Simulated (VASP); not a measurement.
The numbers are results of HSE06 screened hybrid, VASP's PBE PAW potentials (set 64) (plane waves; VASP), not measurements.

VASP input:

**KPOINTS**
```
Automatic mesh
0
Gamma
1 1 1
0 0 0
```

### INCAR
```
AEXX = 0.25
ALGO = Normal
EDIFF = 1E-5
ENCUT = 400
GGA = PE
HFSCREEN = 0.2
ISIF = 0
ISMEAR = 0
ISPIN = 2
ISYM = 0
LASPH = .TRUE.
LCHARG = .FALSE.
LHFCALC = .TRUE.
LMAXMIX = 6
LORBIT = 10
LREAL = Auto
LWAVE = .FALSE.
NELECT = 713.0
NELM = 50
NELMIN = 4
NUPDOWN = 1
PREC = Normal
PRECFOCK = Fast
SIGMA = 0.05
SYSTEM = La36O53
```

POSCAR:
```
La36O53
24.634690
  0.4798457829   0.0000000000   0.0000000000
 -0.2399228914   0.4155585966   0.0000000000
  0.0000000000   0.0000000000   0.4999999927
La O
36 53
Cart
  0.0798293168   0.0424579543   0.1863710681
  0.0001009192   0.0925010036   0.0620000084
  0.0798507625   0.0462219147   0.4382047378
 -0.0031445109   0.0903806496   0.3137770295
 -0.0030772021   0.1864537172   0.1864198738
 -0.0804916753   0.2312010903   0.0605327696
  0.0002840694   0.1845407498   0.4380479256
 -0.0797586861   0.2307183507   0.3118302851
 -0.0798057043   0.3232452643   0.1883748894
 -0.1599482285   0.3685769022   0.0605260900
 -0.0795794486   0.3232988147   0.4377752501
 -0.1598642827   0.3694176832   0.3119103217
  0.2398159773   0.0461636455   0.1882599461
  0.1597506867   0.0922616073   0.0620904043
  0.2405247082   0.0457080282   0.4395575497
  0.1629528863   0.0902875230   0.3138261228
  0.1632810182   0.1862764511   0.1864887264
  0.0801764295   0.2305041115   0.0621004851
  0.1598777385   0.1843854124   0.4381308885
  0.0801584741   0.2342647244   0.3136717676
  0.0799472087   0.3228860121   0.1882620089
 -0.0001874526   0.3691503077   0.0623804616
  0.0799640644   0.3236830612   0.4395108395
 -0.0001169394   0.3691515331   0.3116666476
  0.3999765564   0.0462201311   0.1881661525
  0.3198361871   0.0926283135   0.0623142012
  0.3991586280   0.0457236901   0.4395381770
  0.3198464425   0.0924771034   0.3116587390
  0.3199901838   0.1844345108   0.1883574784
  0.2406022269   0.2311630939   0.0605714201
  0.3199937302   0.1843337497   0.4377502148
  0.2398233602   0.2307320179   0.3119232344
  0.2397895539   0.3232203369   0.1883741582
  0.1601416510   0.3691722041   0.0623830381
  0.2395871957   0.3233456973   0.4377816943
  0.1600748033   0.3691686285   0.3116786153
  0.0798576488   0.0452783945   0.0883775676
  0.0017330758   0.0933705756   0.1633387118
  0.0000341856   0.0000914728   0.4999471093
  0.0799186790   0.0480955876   0.3368470055
 -0.0008176296   0.0918691640   0.4116889993
  0.2397242168   0.4151621359   0.2499672107
 -0.0005945345   0.1851507396   0.0884677669
 -0.0806804998   0.2313086785   0.1608059245
 -0.0797772794   0.1385540165   0.0000519157
  0.0019307903   0.1835551702   0.3364661784
 -0.0792234141   0.2304350895   0.4109771550
  0.3991621901   0.1384228344   0.2498935220
 -0.0797980444   0.3232657753   0.0884356559
 -0.1599855083   0.3683680296   0.1607742544
 -0.1598835633   0.2770017514   0.0002311684
 -0.0800092419   0.3230374282   0.3385506961
 -0.1599126102   0.3699556642   0.4111591664
 -0.1598909903   0.2770252322   0.2501579910
  0.2392836859   0.0464397498   0.0891276381
  0.1581404244   0.0931649801   0.1634736501
  0.1599319541   0.0000646879   0.0000997382
  0.2406792213   0.0456218583   0.3392025728
  0.1605733013   0.0917161590   0.4117956538
 -0.0798763974   0.4148511606   0.2502468468
  0.1608322722   0.1849210634   0.0885645675
  0.0800983821   0.2285831916   0.1636191630
  0.0799751496   0.1385535444   0.0000982588
  0.1582591475   0.1833785968   0.3366864735
  0.0801021369   0.2314980372   0.4116013592
  0.0799897335   0.3223040524   0.0891996016
  0.0001365480   0.3693607063   0.1616592444
  0.0001731450   0.2769013764   0.4998991233
  0.0800043642   0.3239142438   0.3391607374
 -0.0000278499   0.3692321224   0.4115330020
 -0.0003340219   0.2775511950   0.2499412877
  0.4004467238   0.0464999814   0.0889976732
  0.3198435528   0.0921642191   0.1615064974
  0.0799265101   0.4154921495   0.0000000282
  0.3989731923   0.0455954134   0.3392078049
  0.3198470358   0.0924466520   0.4115933363
  0.0799171064   0.4154890896   0.2499473592
  0.3199773834   0.1845348770   0.0884116789
  0.2408218693   0.2313090684   0.1608250007
  0.2397637489   0.1384481247   0.4999460116
  0.3199862123   0.1847514739   0.3384992996
  0.2393653589   0.2304678918   0.4111002467
  0.2406384342   0.1385419105   0.2498772428
  0.2397378047   0.3232404681   0.0884165181
  0.1598358642   0.3693452527   0.1616694380
  0.1597648186   0.2767726599   0.0000903890
  0.2400032630   0.3231383397   0.3385448927
  0.1599824616   0.3692400514   0.4115775941
  0.1604133508   0.2773397159   0.2502585385
```

POTCAR, in this order: La O (PBE.64 set). Program: vasp_gam. Read from the step before: WAVECAR. The INCAR's line for the spin-polarised start is left out here.

The run wrote:

**OUTCAR**
```
 ion  position               nearest neighbor table
   1  0.217  0.102  0.373-  50 2.30  38 2.37  56 2.37  37 2.42  42 2.73  60 2.74
   2  0.112  0.223  0.124-  72 2.36  43 2.37  37 2.37  38 2.50  63 2.74  45 2.74  39 2.74
   3  0.222  0.111  0.876-  53 2.36  59 2.37  41 2.37  40 2.50  39 2.73  63 2.74  57 2.74
   4  0.102  0.217  0.628-  75 2.30  40 2.37  46 2.37  41 2.41  42 2.73  48 2.74
   5  0.218  0.449  0.373-  44 2.30  62 2.36  38 2.37  43 2.41  71 2.74  48 2.74
   6  0.110  0.556  0.121-  49 2.37  78 2.37  43 2.37  44 2.47  51 2.70  45 2.73  68 2.73
   7  0.223  0.444  0.876-  47 2.36  65 2.37  41 2.37  46 2.50  63 2.73  68 2.74  45 2.74
   8  0.111  0.555  0.624-  52 2.37  81 2.37  46 2.40  47 2.44  71 2.74  48 2.74  54 2.74
   9  0.223  0.778  0.377-  44 2.36  50 2.37  67 2.37  49 2.46  71 2.72  60 2.72  54 2.74
  10  0.110  0.887  0.121-  49 2.37  84 2.37  37 2.37  50 2.47  51 2.70  57 2.73  39 2.73
  11  0.223  0.778  0.876-  70 2.35  53 2.38  47 2.38  52 2.44  68 2.74  57 2.74  51 2.75
  12  0.111  0.889  0.624-  52 2.37  87 2.37  40 2.40  53 2.45  60 2.73  54 2.74  42 2.74
  13  0.555  0.111  0.377-  73 2.37  67 2.37  56 2.40  55 2.44  83 2.74  77 2.74  60 2.74
  14  0.444  0.222  0.124-  55 2.36  37 2.37  61 2.37  56 2.50  57 2.74  63 2.74  80 2.74
  15  0.556  0.110  0.879-  70 2.37  76 2.37  59 2.37  58 2.47  74 2.70  57 2.73  80 2.73
  16  0.448  0.217  0.628-  58 2.30  40 2.36  64 2.36  59 2.41  60 2.74  83 2.75
  17  0.564  0.448  0.373-  79 2.30  56 2.37  62 2.37  61 2.41  83 2.73  89 2.74
  18  0.444  0.555  0.124-  66 2.36  43 2.37  61 2.37  62 2.50  63 2.73  86 2.73  68 2.75
  19  0.555  0.444  0.876-  82 2.36  59 2.37  65 2.37  64 2.50  80 2.73  63 2.73  86 2.74
  20  0.449  0.564  0.627-  69 2.30  46 2.36  64 2.37  65 2.41  89 2.73  71 2.74
  21  0.555  0.777  0.377-  67 2.37  85 2.37  62 2.40  66 2.44  71 2.73  77 2.74  89 2.74
  22  0.444  0.888  0.125-  49 2.35  55 2.38  66 2.38  67 2.45  57 2.74  68 2.74  74 2.75
  23  0.556  0.779  0.879-  70 2.37  88 2.37  65 2.37  69 2.47  74 2.71  68 2.72  86 2.73
  24  0.444  0.888  0.623-  69 2.37  58 2.37  52 2.37  70 2.46  71 2.72  60 2.72  77 2.74
  25  0.889  0.111  0.376-  73 2.37  85 2.37  38 2.40  72 2.44  48 2.73  42 2.74  77 2.74
  26  0.778  0.223  0.125-  78 2.35  72 2.38  55 2.38  73 2.44  80 2.74  45 2.75  74 2.75
  27  0.887  0.110  0.879-  88 2.37  76 2.37  41 2.37  75 2.47  74 2.70  39 2.73  45 2.73
  28  0.778  0.223  0.623-  75 2.37  58 2.37  81 2.37  76 2.46  83 2.72  48 2.72  77 2.74
  29  0.889  0.444  0.377-  79 2.37  44 2.37  73 2.37  78 2.46  48 2.72  83 2.72  54 2.74
  30  0.780  0.556  0.121-  78 2.37  84 2.37  61 2.37  79 2.47  51 2.70  80 2.73  86 2.73
  31  0.889  0.444  0.876-  76 2.35  82 2.38  47 2.38  81 2.45  45 2.74  80 2.74  51 2.75
  32  0.777  0.555  0.624-  81 2.37  87 2.37  64 2.40  82 2.44  89 2.73  83 2.74  54 2.74
  33  0.889  0.778  0.377-  79 2.36  50 2.36  85 2.37  84 2.46  89 2.72  42 2.73  54 2.74
  34  0.778  0.888  0.125-  84 2.35  72 2.38  66 2.38  85 2.45  86 2.75  39 2.75  74 2.75
  35  0.888  0.778  0.876-  88 2.35  53 2.38  82 2.38  87 2.44  39 2.74  86 2.75  51 2.76
  36  0.778  0.888  0.623-  69 2.36  75 2.37  87 2.37  88 2.46  89 2.72  42 2.73  77 2.74
  37  0.221  0.109  0.177-  14 2.37   2 2.37  10 2.37   1 2.42
  38  0.116  0.225  0.327-   5 2.37   1 2.37  25 2.40   2 2.50
  39  0.000  0.000  1.000-  27 2.73  10 2.73   3 2.73  35 2.74   2 2.74  34 2.75
...
```

**OSZICAR**
```
       N       E                     dE             d eps       ncg     rms          rms(c)
DAV:   1    -0.878481878832E+03   -0.87848E+03   -0.51507E+01  2848   0.269E+01    0.433E+00
DAV:   2    -0.878329992416E+03    0.15189E+00   -0.29398E+00  2936   0.552E+00    0.277E+00
DAV:   3    -0.878049054822E+03    0.28094E+00   -0.14645E+00  2992   0.313E+00    0.184E+00
DAV:   4    -0.878067696514E+03   -0.18642E-01   -0.31042E-01  3248   0.135E+00    0.134E+00
DAV:   5    -0.878055334354E+03    0.12362E-01   -0.64983E-02  3248   0.693E-01    0.622E-01
DAV:   6    -0.878055371903E+03   -0.37549E-04   -0.16938E-02  3224   0.319E-01    0.345E-01
DAV:   7    -0.878054975602E+03    0.39630E-03   -0.40987E-03  3392   0.190E-01    0.236E-01
DAV:   8    -0.878054954814E+03    0.20788E-04   -0.15315E-03  3416   0.107E-01    0.160E-01
DAV:   9    -0.878054965962E+03   -0.11148E-04   -0.39259E-04  3176   0.649E-02    0.101E-01
DAV:  10    -0.878054976477E+03   -0.10515E-04   -0.96016E-05  2032   0.336E-02    0.632E-02
DAV:  11    -0.878054989604E+03   -0.13127E-04   -0.44093E-05  1736   0.239E-02    0.388E-02
DAV:  12    -0.878054999362E+03   -0.97578E-05   -0.12491E-05  1280   0.197E-02
   1 F= -.87805500E+03 E0= -.87805500E+03  d E =-.228112E-15  mag=     1.0000
```

File OUTCAR:
```
------------------------ aborting loop because EDIFF is reached ----------------------------------------
  volume of cell :     1490.55
      direct lattice vectors                 reciprocal lattice vectors
    11.820852110  0.000000000  0.000000000     0.084596270  0.048841684  0.000000000
    -5.910426055 10.237157204  0.000000000     0.000000000  0.097683369  0.000000000
     0.000000000  0.000000000 12.317344821     0.000000000  0.000000000  0.081186328
 POSITION                                       TOTAL-FORCE (eV/Angst)
 -----------------------------------------------------------------------------------
      1.96657      1.04594      4.59119         0.004110     -0.061609     -0.195299
      0.00249      2.27873      1.52735         0.007285     -0.006861      0.130717
      1.96710      1.13866     10.79504         0.004400     -0.001209     -0.137552
     -0.07746      2.22650      7.72980        -0.055158     -0.032050      0.185854
     -0.07581      4.59323      4.59240        -0.054661      0.028767     -0.195510
     -1.98289      5.69557      1.49121         0.001047     -0.007847      0.143283
      0.00700      4.54610     10.79117        -0.006639     -0.005574     -0.131441
     -1.96483      5.68368      7.68184        -0.029136      0.014822      0.145684
     -1.96599      7.96305      4.64056         0.000109      0.000227     -0.153692
     -3.94028      9.07978      1.49104         0.001330      0.009981      0.141120
     -1.96042      7.96437     10.78446        -0.008434     -0.001900     -0.148989
     -3.93821      9.10049      7.68381        -0.000836     -0.027977      0.143917
      5.90779      1.13723      4.63773         0.027481     -0.012557     -0.140956
      3.93541      2.27284      1.52958        -0.002781      0.004522      0.126458
      5.92525      1.12600     10.82836        -0.009718      0.006318     -0.147351
      4.01429      2.22421      7.73101         0.057399     -0.028723      0.189723
      4.02238      4.58886      4.59409         0.049678      0.034957     -0.199361
      1.97512      5.67840      1.52983        -0.005314     -0.004035      0.128396
      3.93854      4.54228     10.79322         0.000135      0.001241     -0.131543
      1.97468      5.77104      7.72721        -0.002492      0.065070      0.192567
      1.96947      7.95420      4.63778         0.000288      0.033455     -0.135035
     -0.00462      9.09390      1.53672        -0.011026     -0.000981      0.145222
      1.96989      7.97383     10.82721         0.000062     -0.002738     -0.143243
     -0.00288      9.09393      7.67781        -0.005008      0.002335      0.160166
      9.85330      1.13862      4.63541        -0.023487     -0.013589     -0.131129
      7.87907      2.28187      1.53509         0.002969      0.003908      0.148573
      9.83315      1.12639     10.82789         0.016715      0.005209     -0.146943
      7.87932      2.27814      7.67762         0.002764      0.002620      0.162765
      7.88286      4.54349      4.64013        -0.003594     -0.004345     -0.152253
      5.92716      5.69463      1.49216        -0.008553     -0.005236      0.139480
      7.88295      4.54100     10.78384        -0.002624     -0.002254     -0.150223
      5.90797      5.68401      7.68413         0.026983      0.014849      0.138818
      5.90714      7.96243      4.64054        -0.002997      0.001870     -0.155823
      3.94504      9.09444      1.53679         0.011592     -0.004644      0.146925
      5.90216      7.96552     10.78462         0.008913     -0.001846     -0.150806
      3.94339      9.09435      7.67811         0.004558      0.001866      0.161463
      1.96727      1.11542      2.17715         0.008673      0.010412     -0.002389
      0.04269      2.30016      4.02380         0.006689      0.001820      0.050611
      0.00084      0.00225     12.31604        -0.001711     -0.002761      0.000730
      1.96877      1.18482      8.29812        -0.006145      0.010380     -0.049555
     -0.02014      2.26317     10.14183         0.010585      0.007518      0.000561
      5.90553     10.22739      6.15786        -0.004247     -0.009257      0.002348
     -0.01465      4.56113      2.17938         0.008798     -0.003077     -0.004931
     -1.98754      5.69822      3.96140         0.018281     -0.026144      0.034067
     -1.96529      3.41324      0.00128         0.004504     -0.010561      0.001321
      0.04756      4.52182      8.28874        -0.014865      0.003630     -0.042219
     -1.95164      5.67670     10.12429         0.003888     -0.012249      0.016332
      9.83324      3.41000      6.15605         0.004125     -0.005974      0.006675
     -1.96580      7.96355      2.17858         0.008518     -0.006102     -0.040333
     -3.94119      9.07463      3.96062        -0.000833      0.028271      0.033885
     -3.93868      6.82385      0.00569        -0.003848      0.003442     -0.007139
     -1.97100      7.95793      8.34009         0.010075     -0.000480     -0.020863
     -3.93940      9.11374     10.12878         0.001747      0.018187      0.008181
     -3.93886      6.82443      6.16256        -0.003903      0.007592      0.007327
      5.89468      1.14403      2.19563        -0.006743     -0.000448     -0.017231
      3.89574      2.29509      4.02712         0.008579      0.003445      0.053403
      3.93987      0.00159      0.00246        -0.007401      0.000512     -0.001418
      5.92906      1.12388      8.35615        -0.030880      0.008957     -0.031192
      3.95567      2.25940     10.14446         0.000188      0.018216     -0.006900
     -1.96773     10.21973      6.16475         0.000764     -0.000250     -0.011060
      3.96205      4.55547      2.18176        -0.021594     -0.000068     -0.009136
      1.97320      5.63108      4.03071         0.011592      0.003650      0.048906
      1.97016      3.41322      0.00242        -0.004716     -0.009539     -0.002105
      3.89867      4.51747      8.29417        -0.001501      0.010892     -0.046021
      1.97329      5.70288     10.13967         0.003877     -0.010433     -0.001940
      1.97052      7.93986      2.19740        -0.009481     -0.006335     -0.016545
      0.00336      9.09909      3.98243        -0.004547      0.006822      0.017349
      0.00427      6.82138     12.31486         0.000400     -0.004054      0.004850
      1.97088      7.97953      8.35512        -0.005723     -0.035239     -0.031253
     -0.00069      9.09592     10.13799        -0.001586      0.005600      0.048757
     -0.00823      6.83739      6.15723        -0.001826      0.002969      0.001946
      9.86488      1.14551      2.19243         0.010291      0.004773     -0.007773
      7.87925      2.27044      3.97866        -0.003764      0.008145      0.020791
      1.96896     10.23552      0.00000         0.009805     -0.001141      0.005821
      9.82858      1.12323      8.35628         0.034307      0.014791     -0.031000
      7.87933      2.27739     10.13947        -0.004065      0.001183      0.049653
      1.96873     10.23544      6.15738         0.008888      0.001119     -0.008121
      7.88254      4.54596      2.17799         0.003289     -0.002607     -0.039076
      5.93257      5.69823      3.96187        -0.035513     -0.027954      0.034242
      5.90651      3.41063     12.31602         0.000109     -0.003981      0.011509
      7.88276      4.55130      8.33883         0.002116      0.001126     -0.020127
      5.89669      5.67751     10.12733        -0.014824     -0.017787      0.008252
      5.92805      3.41294      6.15565         0.002460     -0.004959      0.003412
      5.90587      7.96293      2.17811         0.000007     -0.002510     -0.041153
      3.93751      9.09871      3.98268         0.002630     -0.001113      0.018629
      3.93576      6.81821      0.00223         0.004427      0.005734      0.001256
      5.91241      7.96041      8.33995        -0.001363     -0.002447     -0.021844
      3.94112      9.09611     10.13909         0.001997     -0.004745      0.049119
      3.95173      6.83218      6.16504         0.004112      0.016989     -0.012592
 -----------------------------------------------------------------------------------
    total drift:                                0.010315      0.010264     -0.007400
  FREE ENERGIE OF THE ION-ELECTRON SYSTEM (eV)
  ---------------------------------------------------
  free  energy   TOTEN  =      -878.0549993621 eV

  energy  without entropy=     -878.0549993621  energy(sigma->0) =     -878.05499936

  exchange ACFDT corr.  =         0.00000000  see jH, gK, PRB 81, 115126

 total charge

# of ion       s       p       d       f       tot
...
```
(Selected blocks of OUTCAR.)

The cell is charged, with a uniform compensating background. The supercell is sampled at Γ alone, which is coarse: total energies, pressure and levels can be off, energies of defects by several tenths of an eV. The run has a spin-polarised start.

The cell is a supercell of trigonal La2O3 (P-3m1) with one oxygen atom removed (vac_O4), charge +1. The cell's shape comes from a PBE relaxation.
